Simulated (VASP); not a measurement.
# Cs₈C: nudged elastic band

Cs₈C, defect, 9 atoms in the cell. PBE, nudged elastic band; PAW potentials Cs_sv, C (PBE set).

Path: an interstitial C atom hops to the next site of its kind; Moving images: 3; Length of the hop (Å): 5.584.

## Input

INCAR.step1:
```
SYSTEM = Cs8C
PREC     = Normal         ! precision mode
ENCUT    = 400            ! plane-wave cutoff, eV
EDIFF    = 1E-6           ! SCF threshold, eV
ISMEAR   = 1              ! smearing method
SIGMA    = 0.1            ! smearing width, eV
LREAL    = .False.        ! projectors in reciprocal space
LASPH    = .True.         ! aspherical terms in the spheres
NELM     = 100            ! most SCF steps
ALGO     = Normal         ! electronic algorithm
LWAVE    = .False.        ! write WAVECAR
LCHARG   = .False.        ! write CHGCAR
IBRION   = 2              ! ionic algorithm
NSW      = 100            ! ionic steps
ISIF     = 2              ! what is computed and relaxed
EDIFFG   = -0.02          ! ionic threshold
POTIM    = 0.5            ! step
KPAR     = 6             
```

INCAR.step3, as INCAR.step1 but for:
```
- IBRION = 2
- ISIF = 2
- EDIFFG = -0.02
- POTIM = 0.5
- KPAR = 6
+ IBRION = 1
+ POTIM = 0.3
+ EDIFFG = -0.05
+ SPRING = -5
+ IMAGES = 3
+ KPAR = 2
```

KPOINTS:
```
k-points
0
Gamma
  3 3 3
```

00/POSCAR:
```
Cs8C
1.0
    0.0000000000      7.8966714800      7.8966714800
    7.8966714800      0.0000000000      7.8966714800
    7.8966714800      7.8966714800      0.0000000000
Cs C
8 1
Direct
    0.0000000000      0.0000000000      0.0000000000
    0.0447023179      0.0447023179      0.4552976821
    0.0447023179      0.4552976821      0.0447023179
    0.0447023179      0.4552976821      0.4552976821
    0.4552976821      0.0447023179      0.0447023179
    0.4552976821      0.0447023179      0.4552976821
    0.4552976821      0.4552976821      0.0447023179
    0.5000000000      0.5000000000      0.5000000000
    0.2500000000      0.2500000000      0.2500000000
```

01/POSCAR:
```
Cs8C
1.0
    0.0000000000      7.8966714800      7.8966714800
    7.8966714800      0.0000000000      7.8966714800
    7.8966714800      7.8966714800      0.0000000000
Cs C
8 1
Direct
   -0.0277858257      0.0123311858      0.0123332692
    0.0071370537      0.0460453629      0.4539546330
    0.0071370488      0.4539546378      0.0460453677
    0.0118908474      0.4708767174      0.4708746352
    0.4536421567      0.0291232720      0.0291253781
    0.4735619317      0.0224508947      0.4775491015
    0.4735619282      0.4775491050      0.0224508982
    0.4968786301      0.4876688256      0.4876667193
    0.3539761841      0.2499999983      0.2499999984
```

02/POSCAR:
```
Cs8C
1.0
    0.0000000000      7.8966714800      7.8966714800
    7.8966714800      0.0000000000      7.8966714800
    7.8966714800      7.8966714800      0.0000000000
Cs C
8 1
Direct
   -0.0481436371      0.0213316735      0.0213331062
   -0.0262998492      0.0449825653      0.4550174402
   -0.0262998457      0.4550174401      0.0449825654
   -0.0078118600      0.4788588898      0.4788574607
    0.4499041757      0.0211425482      0.0211411174
    0.4705318602      0.0009986918      0.4990013059
    0.4705318582      0.4990013059      0.0009986919
    0.4945211486      0.4786668943      0.4786683250
    0.4730658165      0.2499999892      0.2499999892
```

03/POSCAR:
```
Cs8C
1.0
    0.0000000000      7.8966714800      7.8966714800
    7.8966714800      0.0000000000      7.8966714800
    7.8966714800      7.8966714800      0.0000000000
Cs C
8 1
Direct
   -0.0674878340      0.0291413910      0.0291392828
   -0.0625799251      0.0460464067      0.4539536010
   -0.0625799303      0.4539535998      0.0460464078
   -0.0278182447      0.4876890995      0.4876912090
    0.4475618263      0.0123087932      0.0123109023
    0.4707220354      0.0225056486      0.4774943463
    0.4707220394      0.4774943457      0.0225056492
    0.4907926385      0.4708607251      0.4708586169
    0.5906673498      0.2499999901      0.2499999850
```

04/POSCAR:
```
Cs8C
1.0
    0.0000000000      7.8966714800      7.8966714800
    7.8966714800      0.0000000000      7.8966714800
    7.8966714800      7.8966714800      0.0000000000
Cs C
8 1
Direct
   -0.1002570723      0.0447015167      0.0447015167
   -0.1002570723      0.0447015167      0.4552984833
   -0.1002570723      0.4552984833      0.0447015167
   -0.0555555556      0.5000000000      0.5000000000
    0.4444444444      0.0000000000      0.0000000000
    0.4891459612      0.0447015167      0.4552984833
    0.4891459612      0.4552984833      0.0447015167
    0.4891459612      0.4552984833      0.4552984833
    0.6944444444      0.2500000000      0.2500000000
```

POSCAR.step1:
```
Cs8C
1.0
    0.0000000000      7.8966714800      7.8966714800
    7.8966714800      0.0000000000      7.8966714800
    7.8966714800      7.8966714800      0.0000000000
Cs C
8 1
Direct
    0.0000000000      0.0000000000      0.0000000000
    0.0000000000      0.0000000000      0.5000000000
    0.0000000000      0.5000000000      0.0000000000
    0.0000000000      0.5000000000      0.5000000000
    0.5000000000      0.0000000000      0.0000000000
    0.5000000000      0.0000000000      0.5000000000
    0.5000000000      0.5000000000      0.0000000000
    0.5000000000      0.5000000000      0.5000000000
    0.2500000000      0.2500000000      0.2500000000
```

POSCAR.step2:
```
Cs8C
1.0
    0.0000000000      7.8966714800      7.8966714800
    7.8966714800      0.0000000000      7.8966714800
    7.8966714800      7.8966714800      0.0000000000
Cs C
8 1
Direct
    0.0000000000      0.0000000000      0.0000000000
    0.0000000000      0.0000000000      0.5000000000
    0.0000000000      0.5000000000      0.0000000000
    0.0000000000      0.5000000000      0.5000000000
    0.5000000000      0.0000000000      0.0000000000
    0.5000000000      0.0000000000      0.5000000000
    0.5000000000      0.5000000000      0.0000000000
    0.5000000000      0.5000000000      0.5000000000
   -0.2500000000      0.2500000000      0.2500000000
```

Commands (each step's output is kept before the next begins):
```
cat potpaw_PBE.64/Cs_sv/POTCAR potpaw_PBE.64/C/POTCAR > POTCAR
cp INCAR.step1 INCAR
cp POSCAR.step1 POSCAR
mpirun -np 6 vasp_std > vasp.out
cp POSCAR.step2 POSCAR
mpirun -np 6 vasp_std > vasp.out
# 00 and 04 hold the relaxed ends, the second shifted as a whole so that the mean position stays; the images between are interpolated (pair-distance (IDPP))
cp INCAR.step3 INCAR
mpirun -np 6 vasp_std > vasp.out
```

## Result

- Barrier (eV): 0.416
- Barrier of the reverse step (eV): 0.416
- Energy of the second end over the first (eV): 0.000
- Top of the path (share of its length): 0.73
- Length of the path (Å): 8.73
- Steps of the band: 38
- Ionic steps, all stages: 56
- Electronic steps, all stages: 1240

Energy along the relaxed band:

| Image | Distance along the path (Å) | Energy above the first end (eV) | Slope along the path (eV/Å) | Largest force across the path (eV/Å) |
|---|---|---|---|---|
| 0 | 0.000 | 0.000 | relaxed end |  |
| 1 | 2.175 | 0.411 | 0.065 | 0.038 |
| 2 | 4.364 | 0.142 | 0.013 | 0.047 |
| 3 | 6.553 | 0.412 | -0.065 | 0.037 |
| 4 | 8.729 | 0.000 | relaxed end |  |

No image sits on the top: the highest one reads 0.411 eV, and the cubic through energies and slopes puts the barrier at 0.416 eV.

The two ends have the same energy within 0.01 eV.

Limits: the cell holds 9 atoms, so the vacancy or interstitial meets its own images and the barrier isn't that of a lone defect.

VASP 6.6.1 took 3357 s on 6 cores (Intel Xeon Platinum 8559C (Emerald Rapids)), a shared host.
